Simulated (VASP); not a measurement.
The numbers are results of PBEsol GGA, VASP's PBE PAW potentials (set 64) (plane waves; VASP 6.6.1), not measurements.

A VASP calculation is set up with these files.

**POSCAR**
```
Mg2Si
1.0
  0.0000000000   3.1607800822   3.1607800822
  3.1607800822   0.0000000000   3.1607800822
  3.1607800822   3.1607800822   0.0000000000
Mg Si
2 1
Direct
  0.2500000000   0.2500000000   0.2500000000
  0.7500000000   0.7500000000   0.7500000000
  1.0000000000   0.0000000000   0.0000000000
```

**KPOINTS**
```
Automatic
0
gamma
6 6 6
0 0 0
```

INCAR:
```
ALGO=Normal
EDIFF=1E-6
EDIFFG=-0.02
ENCUT=400
GGA=PS
IBRION=2
ISIF=3
ISMEAR=0
LASPH=.TRUE.
LCHARG=.FALSE.
LREAL=.FALSE.
LWAVE=.FALSE.
NELM=100
NSW=60
PREC=Accurate
SIGMA=0.05
SYSTEM=Mg2Si
```

POTCAR, in this order: Mg Si (PBE.64 set). Program: vasp_std.

What VASP printed:

### OSZICAR
```
       N       E                     dE             d eps       ncg     rms          rms(c)
DAV:   1     0.315028564248E+01    0.31503E+01   -0.24550E+03   256   0.586E+02
DAV:   2    -0.997059700953E+01   -0.13121E+02   -0.12810E+02   352   0.636E+01
DAV:   3    -0.102065338703E+02   -0.23594E+00   -0.23594E+00   336   0.972E+00
DAV:   4    -0.102075188687E+02   -0.98500E-03   -0.98500E-03   408   0.667E-01
DAV:   5    -0.102075194253E+02   -0.55656E-06   -0.55650E-06   336   0.176E-02    0.353E+00
DAV:   6    -0.972876421162E+01    0.47876E+00   -0.11496E+00   264   0.444E+00    0.197E+00
DAV:   7    -0.965318091958E+01    0.75583E-01   -0.38518E-01   344   0.273E+00    0.889E-01
DAV:   8    -0.965004642080E+01    0.31345E-02   -0.10335E-02   272   0.713E-01    0.202E-01
DAV:   9    -0.964997657161E+01    0.69849E-04   -0.35745E-04   352   0.111E-01    0.134E-01
DAV:  10    -0.964999617408E+01   -0.19602E-04   -0.85345E-05   296   0.511E-02    0.701E-02
DAV:  11    -0.964999365143E+01    0.25226E-05   -0.47083E-06   336   0.125E-02    0.207E-02
DAV:  12    -0.964999323176E+01    0.41967E-06   -0.98250E-07   216   0.525E-03
   1 F= -.96499932E+01 E0= -.96498517E+01  d E =-.964999E+01
```

OUTCAR:
```
------------------------ aborting loop because EDIFF is reached ----------------------------------------
  FORCE on cell =-STRESS in cart. coord.  units (eV):
  Direction    XX          YY          ZZ          XY          YZ          ZX
  --------------------------------------------------------------------------------------
  Total        0.0277530      0.0277530      0.0277530      0.0000000      0.0000000     -0.0000000
  in kB        0.7040575      0.7040575      0.7040575      0.0000000      0.0000000     -0.0000000
  external PRESSURE =       0.7040575 kB  Pullay stress =       0.0000000 kB
  volume of cell :       63.16
      direct lattice vectors                 reciprocal lattice vectors
     0.000000000  3.160780082  3.160780082    -0.158188797  0.158188797  0.158188797
     3.160780082  0.000000000  3.160780082     0.158188797 -0.158188797  0.158188797
     3.160780082  3.160780082  0.000000000     0.158188797  0.158188797 -0.158188797
  FREE ENERGIE OF THE ION-ELECTRON SYSTEM (eV)
  ---------------------------------------------------
  free  energy   TOTEN  =        -9.6499932318 eV

  energy  without entropy=       -9.6497101989  energy(sigma->0) =       -9.64985172

 reached required accuracy - stopping structural energy minimisation
```
(Selected blocks of OUTCAR.)

The compound is Mg2Si in the antifluorite structure. It was relaxed first. The start is the result of an earlier pass.
